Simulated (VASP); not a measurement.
# Cd: surface energy and work function by face

Which face of Cd is cheapest, and which holds its electrons hardest?

Method: r2SCAN; plane waves and PAW (Cd), in VASP 6.6.1.

Most raw output is cut from this account.

## 1. The structure

Symmetry: P6_3/mmc, No. 194, hexagonal system. Conventional cell: a = 2.980 Å, b = 2.980 Å, c = 5.620 Å, α = 90.00°, β = 90.00°, γ = 120.00°. Nearest to Cd lie 12 Cd at 2.98 to 3.29 Å.

## 2. The bulk reference, job relaxation, k-mesh 15×15×7

The bulk crystal is relaxed first, so that the slabs are cut at this functional's lattice.

The input, INCAR:

```
SYSTEM = Cd
PREC = Accurate
ENCUT = 420
EDIFF = 1E-06
NELM = 120
ISMEAR = 1
SIGMA = 0.15
LREAL = .FALSE.
ALGO = Normal
METAGGA = R2SCAN
LASPH = .TRUE.
NBANDS = 18
LORBIT = 11
LWAVE = .FALSE.
LCHARG = .FALSE.
KPAR = 4
IBRION = 2
NSW = 30
ISIF = 3
EDIFFG = -0.01
POTIM = 0.4
```

The input, POSCAR:

```
Cd
1.0
    2.9800000000      0.0000000000      0.0000000000
   -1.4900000000      2.5807557033      0.0000000000
    0.0000000000      0.0000000000      5.6202800000
Cd
2
Direct
    0.0000000000      0.0000000000      0.0000000000
    0.3333333333      0.6666666667      0.5000000000
```

The input, KPOINTS:

```
Automatic mesh
0
Gamma
15 15 7
0 0 0
```

PAW data sets: Cd (PBE family, release 64).

Launch:

```bash
> mpirun -np 4 vasp_std
```

Elapsed: 2 min, on 4 MPI ranks of Intel Xeon 6975P-C (Granite Rapids), shared host; peak memory 0.68 GiB; 8 min of CPU time.

The PAW data sets were made with PBE, which is usual practice but a small mismatch for other functionals. The run keeps the 24 symmetry operations of its start, so it cannot find a distortion of lower symmetry.

Step by step:

```tsv
step	energy less that of the first step (eV)	largest force (eV/Å)	pressure (GPa)	volume (Å³)
1	0.0000	0.0000	-0.02	43.22
2	-0.0022	0.0000	0.14	43.21
3	-0.0043	0.0000	0.76	43.17
4	-0.0047	0.0000	0.56	43.18
5	-0.0056	0.0000	-0.06	43.71
6	-0.0056	0.0000	-0.02	43.65
```

```tsv
conventional cell, symmetrised	before	after	change
a (Å)	2.980	2.959	-0.7 %
b (Å)	2.980	2.959	-0.7 %
c (Å)	5.620	5.756	+2.4 %
volume (Å³/atom)	21.61	21.82	+1.0 %
```

Final coordinates:

```xyz
2
Lattice="2.9590 0.0000 0.0000 -1.4795 2.5626 0.0000 0.0000 0.0000 5.7564" Properties=species:S:1:pos:R:3 pbc="T T T"
Cd    0.0000    0.0000    0.0000
Cd    0.0000    1.7084    2.8782
```

This step gave:

- electronic cycles: 45
- electrons: 24
- free energy (TOTEN): -40.20 eV
- energy at zero smearing: -40.20 eV
- Fermi energy: 2.929 eV
- metallic: yes

The run ended after 6 ionic steps, 0.006 eV below its first step, once forces and stress met EDIFFG = -0.01.

Energy at zero smearing: -40.20229 eV.

## 3. The bulk reference, job self-consistent run, k-mesh 18×18×8

The input, INCAR:

```
SYSTEM = Cd
PREC = Normal
ENCUT = 320
EDIFF = 1E-06
NELM = 120
ISMEAR = 1
SIGMA = 0.15
LREAL = .FALSE.
ALGO = Normal
METAGGA = R2SCAN
LASPH = .TRUE.
NBANDS = 18
LORBIT = 11
LWAVE = .FALSE.
LCHARG = .FALSE.
KPAR = 4
```

The input, POSCAR:

```
Cd
1.0
    2.9590093216      0.0000000000      0.0000000000
   -1.4795046608      2.5625772425      0.0000000000
    0.0000000000      0.0000000000      5.7563678875
Cd
2
Direct
    0.0000000000      0.0000000000      0.0000000000
    0.3333333333      0.6666666667      0.5000000000
```

The input, KPOINTS:

```
Automatic mesh
0
Gamma
18 18 8
0 0 0
```

Launch:

```bash
> mpirun -np 4 vasp_std
```

Elapsed: 26 s, on 4 MPI ranks; peak memory 0.62 GiB; 1.7 min of CPU time.

Numbers from this step:

```
electronic cycles : 14
Fermi energy      : 2.907 eV
```

Energy at zero smearing: -40.20319 eV.

The run ends at a pressure of 0.46 GPa.

## 4. Relaxing the slab, 8 atoms

System of this step: Cd(0001). The cell holds 8 atoms: 8 Cd. Cell: a = 2.959 Å, b = 2.959 Å, c = 35.147 Å, α = 90.0°, β = 90.0°, γ = 60.0°. It derives from Cd. 8 layers of hcp Cd, cut at this functional's lattice. Vacuum lies along c.

All atoms relax at the fixed cell.

The input, INCAR:

```
SYSTEM = Cd
PREC = Normal
ENCUT = 320
EDIFF = 1E-05
NELM = 120
ISMEAR = 1
SIGMA = 0.15
LREAL = .FALSE.
ALGO = Normal
METAGGA = R2SCAN
LASPH = .TRUE.
NBANDS = 59
LORBIT = 11
LWAVE = .FALSE.
LCHARG = .FALSE.
KPAR = 4
IBRION = 2
NSW = 40
ISIF = 2
EDIFFG = -0.03
POTIM = 0.4
MAXMIX = 40
```

The input, POSCAR:

```
Cd
1.0
    2.9590093216      0.0000000000      0.0000000000
    1.4795046608      2.5625772425      0.0000000000
    0.0000000000      0.0000000000     35.1472876063
Cd
8
Direct
    0.6666666700      0.6666666700      0.2133877300
    0.0000000000      0.0000000000      0.2952769500
    0.6666666700      0.6666666700      0.3771661700
    0.0000000000      0.0000000000      0.4590553900
    0.6666666700      0.6666666700      0.5409446100
    0.0000000000      0.0000000000      0.6228338300
    0.6666666700      0.6666666700      0.7047230500
    0.0000000000      0.0000000000      0.7866122700
```

The input, KPOINTS:

```
Automatic mesh
0
Gamma
12 12 1
0 0 0
```

Launch:

```bash
> mpirun -np 4 vasp_std
```

Run time: 2.1 min. Hardware: 4 MPI ranks; peak memory 0.95 GiB; 8.4 min of CPU time.

The run keeps the 12 symmetry operations of its start, so it cannot find a distortion of lower symmetry.

The steps of the relaxation:

```tsv
step	energy less that of the first step (eV)	largest force (eV/Å)
1	0.0000	0.0388
2	-0.0002	0.0409
3	-0.0008	0.0344
4	-0.0017	0.0281
```

The atoms that moved most (Å):

```tsv
atom	dx	dy	dz	length
Cd3	0.000	0.000	-0.015	0.015
Cd6	0.000	0.000	0.015	0.015
Cd4	0.000	0.000	-0.009	0.009
Cd5	0.000	0.000	0.009	0.009
Cd7	0.000	0.000	0.007	0.007
Cd2	0.000	0.000	-0.007	0.007
Cd1	0.000	0.000	0.006	0.006
Cd8	0.000	0.000	-0.006	0.006
```

The relaxed structure:

```xyz
8
Lattice="2.9590 0.0000 0.0000 1.4795 2.5626 0.0000 0.0000 0.0000 35.1473" Properties=species:S:1:pos:R:3
Cd    2.9590    1.7084    7.5063
Cd    0.0000    0.0000   10.3707
Cd    2.9590    1.7084   13.2414
Cd    0.0000    0.0000   16.1256
Cd    2.9590    1.7084   19.0217
Cd    0.0000    0.0000   21.9059
Cd    2.9590    1.7084   24.7766
Cd    0.0000    0.0000   27.6410
```

Numbers from this step:

```yaml
electronic_cycles: 37
electrons: 96
free_energy_toten: -160.5759 eV
energy_at_zero_smearing: -160.5767 eV
fermi_energy: 0.642 eV
```

The run ended after 4 ionic steps, 0.002 eV below its first step, once the forces on the free atoms met EDIFFG = -0.03.

## 5. Vacuum level and density of states, 8 atoms, face Cd(0001)

A static run writes the electrostatic potential without exchange and correlation (LVHAR), which is flat in the vacuum and gives the level to count from. The dipole correction cancels the field that unlike faces would set up across the vacuum.

The input, INCAR:

```
SYSTEM = Cd
PREC = Normal
ENCUT = 320
EDIFF = 1E-06
NELM = 120
ISMEAR = 1
SIGMA = 0.15
LREAL = .FALSE.
ALGO = Normal
METAGGA = R2SCAN
LASPH = .TRUE.
NBANDS = 59
LORBIT = 11
LWAVE = .FALSE.
LCHARG = .TRUE.
KPAR = 4
IDIPOL = 3
LDIPOL = .TRUE.
DIPOL = 0.5 0.5 0.5
LVHAR = .TRUE.
LVACPOTAV = .TRUE.
NEDOS = 1500
```

The input, POSCAR:

```
Cd
1.0
    2.9590093216      0.0000000000      0.0000000000
    1.4795046608      2.5625772425      0.0000000000
    0.0000000000      0.0000000000     35.1472876063
Cd
8
Direct
    0.6666666700      0.6666666700      0.2135665254
    0.0000000000      0.0000000000      0.2950638580
    0.6666666700      0.6666666700      0.3767401899
    0.0000000000      0.0000000000      0.4587998917
    0.6666666700      0.6666666700      0.5412001083
    0.0000000000      0.0000000000      0.6232598101
    0.6666666700      0.6666666700      0.7049361420
    0.0000000000      0.0000000000      0.7864334746
```

KPOINTS is that of step 4.

Launch:

```bash
> mpirun -np 4 vasp_std
```

Wall time 83 s (4 MPI ranks); peak memory 0.91 GiB.

Numbers from this step:

```yaml
electronic_cycles: 22
energy_at_zero_smearing: -160.5768 eV
fermi_energy: 0.6319 eV
dipole_moment: 0, 0, -5.20e-5 e·Å
vacuum_levels: 4.461, 4.462 eV
work_functions_of_the_upper_and_lower_face: 3.829, 3.830 eV
```

The planar average of the electrostatic potential oscillates, so the rows of the table below give means over windows of 2.86 Å about each position, cut where the curve ends. Its maxima inside the range that stand out by 2 % of the span (Å: eV): 8.9: 1.23, 11.8: 1.19, 14.7: 1.18, 17.6: 1.19, 20.4: 1.18, 23.4: 1.19, 26.3: 1.23. Its minima: 7.5: -6.57, 10.3: -6.83, 13.3: -6.86, 16.1: -6.96, 19.0: -6.96, 21.9: -6.86, 24.8: -6.83, 27.7: -6.57.

Zero at the Fermi level. Table of planar average of the electrostatic potential by height; means over each step:

```tsv
height (Å)	planar average of the electrostatic potential (eV)
1.43	3.83
4.29	3.75
7.15	-2.45
10.01	-2.99
12.87	-3.03
15.73	-3.09
18.59	-3.08
21.45	-3.02
24.31	-3.00
27.17	-2.83
30.03	3.20
32.89	3.83
```

Density of states in the PAW spheres, an atom over height of the layer and energy from the Fermi level.

Ten even steps from '0' (0.032 states/eV) to '9' (0.244 states/eV), each cell a mean:
```
35688653
22333322
32100123
45433454
78699687
34633643
64655646
33344333
44333344
57666675
34544543
44444444
43333334
44322344
44544544
22233222
32222223
22122122
22433422
11011011
01111110
02122120
```
Columns: height of the layer (Å) from 7.5 to 27.6; rows upwards: energy from the Fermi level (eV) from -7.9 to 0.5.

Valence density in the ca plane at fractional y = 0.000, with atoms of Cd within 0.2 Å of it. It is the smooth field of the valence electrons, not physical close to the nuclei.

Ten steps, logarithmic in the rise over the least value, from '0' (0.0 e/Å³) to '9' (8.6 e/Å³), each cell a mean:
```
74211222211257997421122221125899731000000000
53211233221235775321223321124677521000000000
32112344321123443211234432112344311000000000
21112355421112222111245432111222210000000000
22112344321122332111234432112233210000000000
42112233221124554211233322113455421000000000
74211222211247886421122221124788631000000000
85211222211258998421122221126899741000000000
```
Columns run along c (16.0 Å, from fractional 0.47 to 0.93 of the cell), rows up along a (3.0 Å). Atoms in or near the plane, at fractional coordinates: Cd at (0.62, 0.00), Cd at (0.79, 0.00).

The map of layer states is cut here 0.5 eV above the Fermi level, so it leaves out the states above that.

The vacuum level lies 3.83 eV above the Fermi level at the upper face; both faces agree, as the slab has next to no dipole.

The program found no field-free point at its default tolerance, and its printed vacuum level lies off the flat part of the planar average, by -0.01 eV at the upper face; the levels here are read from the flat part.

On this mesh the fine structure of the density of states is sampling noise, and high empty states may be cut by the number of bands.

## 6. Relaxing the slab, 12 atoms

System of this step: Cd(10-10). The cell holds 12 atoms: 12 Cd. Cell: a = 2.959 Å, b = 5.756 Å, c = 28.667 Å, α = 90.0°, β = 90.0°, γ = 90.0°. It derives from Cd. 12 layers of hcp Cd, cut at this functional's lattice. Vacuum lies along c.

The input, INCAR:

```
SYSTEM = Cd
PREC = Normal
ENCUT = 320
EDIFF = 1E-05
NELM = 120
ISMEAR = 1
SIGMA = 0.15
LREAL = .FALSE.
ALGO = Normal
METAGGA = R2SCAN
LASPH = .TRUE.
NBANDS = 89
LORBIT = 11
LWAVE = .FALSE.
LCHARG = .FALSE.
KPAR = 4
IBRION = 2
NSW = 40
ISIF = 2
EDIFFG = -0.03
POTIM = 0.4
MAXMIX = 40
```

The input, POSCAR:

```
Cd
1.0
    2.9590093216      0.0000000000      0.0000000000
    0.0000000000      5.7563678875      0.0000000000
    0.0000000000      0.0000000000     28.6670786269
Cd
12
Direct
    0.0000000000      0.0000000000      0.2616241500
    0.5000000000      0.0000000000      0.3510150900
    0.5000000000      0.5000000000      0.2914211300
    0.0000000000      0.0000000000      0.4404060400
    0.0000000000      0.5000000000      0.3808120700
    0.5000000000      0.0000000000      0.5297969800
    0.5000000000      0.5000000000      0.4702030200
    0.0000000000      0.0000000000      0.6191879300
    0.0000000000      0.5000000000      0.5595939600
    0.5000000000      0.0000000000      0.7085788700
    0.5000000000      0.5000000000      0.6489849100
    0.0000000000      0.5000000000      0.7383758500
```

The input, KPOINTS:

```
Automatic mesh
0
Gamma
10 5 1
0 0 0
```

Launch:

```bash
> mpirun -np 4 vasp_std
```

The job ended after 25 min (4 MPI ranks; peak memory 1.6 GiB).

Step by step:

```tsv
step	energy less that of the first step (eV)	largest force (eV/Å)
1	0.0000	0.4027
2	-0.0174	0.3792
3	-0.0609	0.2891
4	-0.1030	0.3767
5	-0.1287	0.3090
6	-0.1793	0.3042
7	-0.1733	0.8153
8	-0.1967	0.5401
9	-0.2161	0.5143
10	-0.2645	0.4527
11	-0.3369	0.3395
12	-0.3463	0.1668
13	-0.3543	0.2343
14	-0.3547	0.2284
```

The atoms that moved most (Å):

```tsv
atom	dx	dy	dz	length
Cd3	0.000	0.000	-0.728	0.728
Cd10	0.000	0.000	0.728	0.728
Cd8	0.000	0.000	0.467	0.467
Cd5	0.000	0.000	-0.467	0.467
Cd6	0.000	0.000	0.307	0.307
Cd7	0.000	0.000	-0.307	0.307
Cd4	0.000	0.000	0.291	0.291
Cd9	0.000	0.000	-0.291	0.291
```

Final coordinates:

```
Cd
1.0
     2.95901    0.00000    0.00000
     0.00000    5.75637    0.00000
     0.00000    0.00000   28.66708
Cd
12
Direct
  0.00000 0.00000 0.26940
  0.50000 0.00000 0.36106
  0.50000 0.50000 0.26602
  0.00000 0.00000 0.45057
  0.00000 0.50000 0.36452
  0.50000 0.00000 0.54050
  0.50000 0.50000 0.45950
  0.00000 0.00000 0.63548
  0.00000 0.50000 0.54943
  0.50000 0.00000 0.73398
  0.50000 0.50000 0.63894
  0.00000 0.50000 0.73060
```

The stop cut the electronic loop of the last step short, so that step is set aside; the step before it may be unsound too where the loop had begun to diverge.

The run met its time limit with a largest force of 0.23 eV/Å at its last finished step, so it is continued.

## 7. Going on with the relaxation

The relaxation goes on from its last finished geometry.

Edit INCAR of step 6 so:

```diff
@@ -20,3 +20,3 @@
 EDIFFG = -0.03
-POTIM = 0.4
+POTIM = 0.25
 MAXMIX = 40
```

The input, POSCAR:

```
Cd
1.0
    2.9590093216      0.0000000000      0.0000000000
    0.0000000000      5.7563678875      0.0000000000
    0.0000000000      0.0000000000     28.6670786269
Cd
12
Direct
    0.0000000000      0.0000000000      0.2693982094
    0.5000000000      0.0000000000      0.3610629410
    0.5000000000      0.5000000000      0.2660231185
    0.0000000000      0.0000000000      0.4505685219
    0.0000000000      0.5000000000      0.3645157667
    0.5000000000      0.0000000000      0.5404963550
    0.5000000000      0.5000000000      0.4595036450
    0.0000000000      0.0000000000      0.6354842333
    0.0000000000      0.5000000000      0.5494314781
    0.5000000000      0.0000000000      0.7339768815
    0.5000000000      0.5000000000      0.6389370590
    0.0000000000      0.5000000000      0.7306017906
```

KPOINTS is that of step 6.

Launch:

```bash
> mpirun -np 4 vasp_std
```

Wall time 15 min (4 MPI ranks); peak memory 1.6 GiB; 49 min of CPU time.

The run keeps the 8 symmetry operations of its start, so it cannot find a distortion of lower symmetry.

(Part 1 of 2 ends here.)

[Lines on the potential files, build, host, timing and source positions are cut from VASP's logs without a mark.]

[Logs are printed without paths, hosts, clocks, repeated set-up lines and the standing remarks that a program may print on its own settings, such as how far it seeks lower states.]

[Hosts, paths, dates, database ids (printed as entryN), source tags and the programs' standing remarks are cut or masked in the printed files.]

[Runs that stopped without an error message from VASP are left out.]

[In band tables of VASP the shares of atoms and orbitals are scaled to a sum of 1 inside the atoms' spheres.]
